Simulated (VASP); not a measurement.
Level of theory: LDA (Ceperley-Alder, Perdew-Zunger), VASP's LDA PAW potentials (set 64) (plane waves; VASP).

A VASP calculation is set up with these files.

POSCAR:
```
MnSb
1.0
  1.9493778586  -3.3764215624   0.0000000000
  1.9493778586   3.3764215624   0.0000000000
  0.0000000000   0.0000000000   5.2749630285
Mn Sb
2 2
direct
  1.0000000000   0.0000000000   0.5000000000
  1.0000000000   0.0000000000   1.0000000000
  0.3333330000   0.6666670000   0.2500000000
  0.6666670000   0.3333330000   0.7500000000
```

File KPOINTS:
```
Automatic mesh
0
Gamma
9 9 6
0 0 0
```

INCAR:
```
SYSTEM  =  MnSb
PREC  =  Accurate; ENCUT  =  500; LREAL  =  .FALSE.
LASPH  =  .TRUE.
EDIFF  =  1E-6; NELM  =  100; ALGO  =  Normal
LMAXMIX  =  4
ISMEAR  =  1; SIGMA  =  0.1
MAGMOM  =  2*2.1 2*-0.1
ISPIN  =  2
IBRION  =  2; NSW  =  40; ISIF  =  3
EDIFFG  =  -0.02
LWAVE  =  .FALSE.; LCHARG  =  .FALSE.; LORBIT  =  10
```

POTCAR, in this order: Mn_pv Sb (LDA.64 set). Program: vasp_std.

What VASP printed:

**OSZICAR**
```
       N       E                     dE             d eps       ncg     rms          rms(c)
DAV:   1     0.320371712066E+03    0.32037E+03   -0.19010E+04  5120   0.153E+03
DAV:   2    -0.144186390047E+02   -0.33479E+03   -0.32603E+03  4792   0.417E+02
DAV:   3    -0.310353169345E+02   -0.16617E+02   -0.16133E+02  5776   0.103E+02
DAV:   4    -0.313749730661E+02   -0.33966E+00   -0.33929E+00  4960   0.149E+01
DAV:   5    -0.313831161340E+02   -0.81431E-02   -0.81425E-02  5664   0.258E+00    0.164E+01
DAV:   6    -0.325593337936E+02   -0.11762E+01   -0.34192E+01  5168   0.591E+01    0.170E+01
DAV:   7    -0.295025388654E+02    0.30568E+01   -0.15396E+01  5016   0.417E+01    0.616E+00
DAV:   8    -0.294788497561E+02    0.23689E-01   -0.75177E-01  4720   0.488E+00    0.233E+00
DAV:   9    -0.294608128328E+02    0.18037E-01   -0.11805E-01  5152   0.309E+00    0.940E-01
DAV:  10    -0.294629708842E+02   -0.21581E-02   -0.73756E-03  5032   0.682E-01    0.586E-01
DAV:  11    -0.294628254839E+02    0.14540E-03   -0.27583E-03  5392   0.394E-01    0.265E-01
DAV:  12    -0.294627945369E+02    0.30947E-04   -0.39266E-04  5016   0.168E-01    0.153E-01
DAV:  13    -0.294627738343E+02    0.20703E-04   -0.75767E-05  5320   0.665E-02    0.741E-02
DAV:  14    -0.294627716847E+02    0.21496E-05   -0.82929E-06  4928   0.258E-02    0.348E-02
DAV:  15    -0.294627716906E+02   -0.58271E-08   -0.10074E-06  2760   0.102E-02
   1 F= -.29462772E+02 E0= -.29461899E+02  d E =-.294628E+02  mag=     4.2323
       N       E                     dE             d eps       ncg     rms          rms(c)
DAV:   1    -0.295027924752E+02   -0.40021E-01   -0.50071E-01  4856   0.870E+00    0.193E+00
DAV:   2    -0.295258245134E+02   -0.23032E-01   -0.66422E-01  5048   0.884E+00    0.233E+00
DAV:   3    -0.294637141659E+02    0.62110E-01   -0.20754E-01  5040   0.499E+00    0.260E-01
DAV:   4    -0.294634642856E+02    0.24988E-03   -0.84171E-03  4680   0.442E-01    0.203E-01
DAV:   5    -0.294630859307E+02    0.37835E-03   -0.12104E-03  5304   0.350E-01    0.581E-02
DAV:   6    -0.294630766230E+02    0.93077E-05   -0.42825E-05  4960   0.477E-02    0.364E-02
DAV:   7    -0.294630730935E+02    0.35295E-05   -0.12187E-05  4896   0.285E-02    0.970E-03
DAV:   8    -0.294630730342E+02    0.59308E-07   -0.70801E-07  2408   0.766E-03
   2 F= -.29463073E+02 E0= -.29462249E+02  d E =-.301344E-03  mag=     4.2867
       N       E                     dE             d eps       ncg     rms          rms(c)
DAV:   1    -0.294684636774E+02   -0.53906E-02   -0.66131E-02  4856   0.315E+00    0.699E-01
DAV:   2    -0.294712879382E+02   -0.28243E-02   -0.85782E-02  5032   0.317E+00    0.837E-01
DAV:   3    -0.294633182278E+02    0.79697E-02   -0.27087E-02  5032   0.183E+00    0.100E-01
DAV:   4    -0.294632877521E+02    0.30476E-04   -0.11129E-03  4664   0.156E-01    0.736E-02
DAV:   5    -0.294632348532E+02    0.52899E-04   -0.16928E-04  5280   0.130E-01    0.240E-02
DAV:   6    -0.294632341198E+02    0.73338E-06   -0.48619E-06  4648   0.164E-02
   3 F= -.29463234E+02 E0= -.29462410E+02  d E =-.462429E-03  mag=     4.2670
```

**OUTCAR**
```
------------------------ aborting loop because EDIFF is reached ----------------------------------------
  FORCE on cell =-STRESS in cart. coord.  units (eV):
  Direction    XX          YY          ZZ          XY          YZ          ZX
  --------------------------------------------------------------------------------------
  Total       -0.0561021     -0.0561021      0.0386127      0.0000000     -0.0000000      0.0000000
  in kB       -1.2888942     -1.2888942      0.8870918      0.0000000     -0.0000000      0.0000000
  external PRESSURE =      -0.5635655 kB  Pullay stress =       0.0000000 kB
  volume of cell :       69.74
      direct lattice vectors                 reciprocal lattice vectors
     1.951532269 -3.380153110  0.000000000     0.256208933 -0.147922293 -0.000000000
     1.951532269  3.380153110  0.000000000     0.256208933  0.147922293  0.000000000
     0.000000000 -0.000000000  5.286036172     0.000000000  0.000000000  0.189177669
 POSITION                                       TOTAL-FORCE (eV/Angst)
 -----------------------------------------------------------------------------------
      0.00000     -0.00000      2.64302        -0.000000     -0.000000      0.000000
      0.00000     -0.00000      0.00000        -0.000000     -0.000000      0.000000
      1.95153      1.12672      1.32151         0.000000     -0.000000      0.000000
      1.95153     -1.12672      3.96453         0.000000      0.000000     -0.000000
 -----------------------------------------------------------------------------------
    total drift:                                0.000000      0.000000      0.000000
  FREE ENERGIE OF THE ION-ELECTRON SYSTEM (eV)
  ---------------------------------------------------
  free  energy   TOTEN  =       -29.4632341198 eV

  energy  without entropy=      -29.4607627281  energy(sigma->0) =      -29.46241032

 total charge

# of ion       s       p       d       tot
------------------------------------------
    1        0.319   6.287   5.258  11.864
    2        0.319   6.287   5.258  11.864
    3        1.121   1.349   0.084   2.554
    4        1.121   1.349   0.084   2.554
--------------------------------------------------
tot          2.879  15.271  10.685  28.835

 magnetization (x)

# of ion       s       p       d       tot
------------------------------------------
    1        0.019   0.017   2.112   2.148
    2        0.019   0.017   2.112   2.148
    3       -0.009  -0.077   0.006  -0.081
    4       -0.009  -0.077   0.006  -0.081
--------------------------------------------------
tot          0.020  -0.120   4.236   4.135

 reached required accuracy - stopping structural energy minimisation
```
(Selected blocks of OUTCAR.)

File CONTCAR:
```
MnSb
   1.00000000000000
     1.9515322685450507   -3.3801531101111300    0.0000000000000000
     1.9515322685450507    3.3801531101111300    0.0000000000000000
     0.0000000000000000   -0.0000000000000000    5.2860361717122046
  Mn              Sb
     2     2
Direct
     0.0000000000000000    0.0000000000000000    0.5000000000000000
     0.0000000000000000    0.0000000000000000    0.0000000000000000
     0.3333330000000032    0.6666669999999968    0.2500000000000000
     0.6666669999999968    0.3333330000000032    0.7500000000000000
```

The compound is MnSb in the NiAs type structure. This run relaxes it. Symmetry was kept, so distortions that lower it aren't found.
